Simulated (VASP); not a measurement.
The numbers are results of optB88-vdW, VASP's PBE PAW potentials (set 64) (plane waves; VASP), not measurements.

A VASP calculation is set up with these files.

### POSCAR
```
NiSi2
1
    0.0000000000     2.7360690691     2.7360690691
    2.7360690691     0.0000000000     2.7360690691
    2.7360690691     2.7360690691     0.0000000000
Si Ni
2 1
Direct
  0.2500000000   0.2500000000   0.2500000000
  0.7500000000   0.7500000000   0.7500000000
  0.0000000000   0.0000000000   0.0000000000
```

INCAR:
```
SYSTEM = NiSi2
PREC = Accurate
ENCUT = 520
EDIFF = 1E-7
NELM = 100
ALGO = Normal
LREAL = .FALSE.
LASPH = .TRUE.
ISMEAR = 0
SIGMA = 0.05
GGA = BO
PARAM1 = 0.1833333333
PARAM2 = 0.22
LUSE_VDW = .TRUE.
AGGAC = 0.0
LMAXMIX = 4
LWAVE = .FALSE.
LCHARG = .FALSE.
LORBIT = 11
ICHARG = 11
```

KPOINTS:
```
k-points along high-symmetry lines
15
Line-mode
Reciprocal
  0.000000   0.000000   0.000000 ! GAMMA
  0.500000   0.000000   0.500000 ! X

  0.500000   0.000000   0.500000 ! X
  0.625000   0.250000   0.625000 ! U

  0.375000   0.375000   0.750000 ! K
  0.000000   0.000000   0.000000 ! GAMMA

  0.000000   0.000000   0.000000 ! GAMMA
  0.500000   0.500000   0.500000 ! L

  0.500000   0.500000   0.500000 ! L
  0.500000   0.250000   0.750000 ! W

  0.500000   0.250000   0.750000 ! W
  0.500000   0.000000   0.500000 ! X
```

POTCAR, in this order: Si Ni (PBE.64 set). Program: vasp_std. Read from the step before: CHGCAR.

The resulting files:

OSZICAR:
```
       N       E                     dE             d eps       ncg     rms          rms(c)
DAV:   1     0.750299917965E+02    0.75030E+02   -0.80644E+03  2364   0.141E+03
DAV:   2    -0.715558183601E+01   -0.82186E+02   -0.77800E+02  2450   0.250E+02
DAV:   3    -0.108754922012E+02   -0.37199E+01   -0.35730E+01  3057   0.580E+01
DAV:   4    -0.109391157609E+02   -0.63624E-01   -0.63535E-01  2796   0.697E+00
DAV:   5    -0.109408068015E+02   -0.16910E-02   -0.16904E-02  3083   0.118E+00
DAV:   6    -0.109408767376E+02   -0.69936E-04   -0.69936E-04  3346   0.208E-01
DAV:   7    -0.109408777524E+02   -0.10148E-05   -0.10145E-05  3099   0.205E-02
DAV:   8    -0.109408777842E+02   -0.31783E-07   -0.31690E-07  2364   0.298E-03
   1 F= -.10940878E+02 E0= -.10940281E+02  d E =-.119369E-02
```

### OUTCAR
```
 val. band max:        9.9482251531   @ k =   0.6161   0.2321   0.6161

 cond. band min:       9.9998500621   @ k =   0.3750   0.3750   0.7500



 k-point     1 :       0.0000    0.0000    0.0000
  band No.  band energies     occupation
      1      -3.6217      2.00000
      2       4.8768      2.00000
      3       4.8768      2.00000
      4       4.8768      2.00000
      5       6.5182      2.00000
      6       6.5182      2.00000
      7       9.1326      2.00000
      8      11.4938      0.00000
      9      11.4938      0.00000
     10      11.4938      0.00000
     11      12.2666      0.00000
     12      12.2666      0.00000
     13      12.2666      0.00000

 k-point     2 :       0.0357    0.0000    0.0357
  band No.  band energies     occupation
      1      -3.5972      2.00000
      2       4.8323      2.00000
      3       4.8790      2.00000
      4       4.8790      2.00000
      5       6.5043      2.00000
      6       6.5226      2.00000
      7       9.1416      2.00000
      8      11.1446      0.00000
      9      11.1446      0.00000
     10      11.5689      0.00000
     11      12.1496      0.00000
     12      12.6448      0.00000
     13      12.6448      0.00000

 k-point     3 :       0.0714    0.0000    0.0714
  band No.  band energies     occupation
      1      -3.5238      2.00000
      2       4.7065      2.00000
      3       4.8859      2.00000
      4       4.8859      2.00000
      5       6.4620      2.00000
      6       6.5357      2.00000
      7       9.1648      2.00000
      8      10.5992      0.00000
      9      10.5992      0.00000
     10      11.7901      0.00000
     11      11.7923      0.00000
     12      13.2693      0.00000
     13      13.2695      0.00000

 k-point     4 :       0.1071    0.0000    0.1071
  band No.  band energies     occupation
      1      -3.4018      2.00000
      2       4.5185      2.00000
      3       4.8982      2.00000
      4       4.8982      2.00000
...
```

The density is held fixed in this step, so its total energy and stress have no physical meaning. The result is a metal: the number of filled bands changes along the path. The "val. band max" and "cond. band min" are only the sampled levels just below and above the Fermi level, not the edges of a gap, and the occupations rest on the k-points of the path alone.

The compound is NiSi2 in the fluorite structure. It was relaxed first. The run is not spin-polarised, so no magnetic state was tried.
